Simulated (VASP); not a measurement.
VASP runs on InN (space group P6_3mc) share one base input (PBE GGA, plane waves, VASP's PBE PAW potentials (set 64)) and change the settings named in each case.

INCAR:
```
# general
SYSTEM  = InN
PREC    = Accurate
ENCUT   = 400   # plane-wave cut-off (eV)
LREAL   = .FALSE.   # projection in real space or not
LASPH   = .TRUE.

# electronic loop
EDIFF   = 1E-6
NELM    = 100
ALGO    = Normal   # blocked Davidson
LMAXMIX = 4   # l cut-off of mixed one-centre charges

# smearing
ISMEAR  = 0
SIGMA   = 0.2

# functional
GGA     = PE   # PBE

# ions
ISIF    = 2   # forces and stress, cell fixed

# output
LWAVE   = .FALSE.
LCHARG  = .FALSE.
```

POSCAR:
```
InN
1
    3.5048170000     0.0000000000     0.0000000000
   -1.7524090000     3.0352600000     0.0000000000
    0.0000000000     0.0000000000     5.6586100000
In N
2 2
Direct
  0.6666670000   0.3333330000   0.5004800000
  0.3333330000   0.6666670000   0.0004800000
  0.6666670000   0.3333330000   0.8795200000
  0.3333330000   0.6666670000   0.3795200000
```

### KPOINTS
```
Automatic mesh
0
Gamma
11 11 6
0 0 0
```

POTCAR, in this order: In_d N (PBE.64 set). Program: vasp_std.

```
change                                                                                                                                                                               E(σ→0) (eV/atom)  pressure (GPa)  −TS (eV)
-----------------------------------------------------------------------------------------------------------------------------------------------------------------------------------  ----------------  --------------  --------
base run                                                                                                                                                                                      -5.3254            7.15   -0.0009
ISYM = 0                                                                                                                                                                                      -5.3254            7.14   -0.0009
GGA removed, GGA_COMPAT = .FALSE., LNONCOLLINEAR = .TRUE., LSORBIT = .TRUE., MAGMOM = 0.0 0.0 0.0 0.0 0.0 0.0 0.0 0.0 0.0 0.0 0.0 0.0, POTCAR In_d N (LDA.64 set), program vasp_ncl           -6.2026             [?]   -0.0009
KPOINTS 10×10×6 Γ-centred mesh                                                                                                                                                                -5.3252            7.14   -0.0010
IVDW = 12                                                                                                                                                                                     -5.5912            4.18   -0.0009
EDIFF = 1E-12                                                                                                                                                                                 -5.3254            7.16   -0.0009
ENCUT = 360                                                                                                                                                                                   -5.3223            3.98   -0.0009
NBANDS = 20                                                                                                                                                                                   -5.3254            7.15   -0.0009
```

### Question
Some entries are withheld; supply them.

### Answer

- GGA removed, GGA_COMPAT = .FALSE., LNONCOLLINEAR = .TRUE., LSORBIT = .TRUE., MAGMOM = 0.0 0.0 0.0 0.0 0.0 0.0 0.0 0.0 0.0 0.0 0.0 0.0, POTCAR In_d N (LDA.64 set), program vasp_ncl, pressure (GPa): -2.03

The pressures aren't converged with the cutoff: they hold a Pulay stress of some GPa, as the ENCUT = 360 row shows, so even the sign of a small one isn't safe. The row with spin-orbit coupling also goes from PBE to LDA, so its change in pressure isn't that of the coupling alone. Energies of different potentials or functionals have different zeros.  Unless said otherwise, spin-orbit coupling is left out, though it shifts the bands of the heavy elements here.

Left out are runs that ran out of time, are held back, or changed the cell or the kind of run, fixed moments of cells without a moment, rows past the twelfth, gaps on odd meshes, pressures of charged cells and columns that move by less than the noise.

The structure comes from a computed database's InN entry; how it stands against other phases isn't given here. The cell was not relaxed at this level, its lattice was scaled by up to 2.5 %.
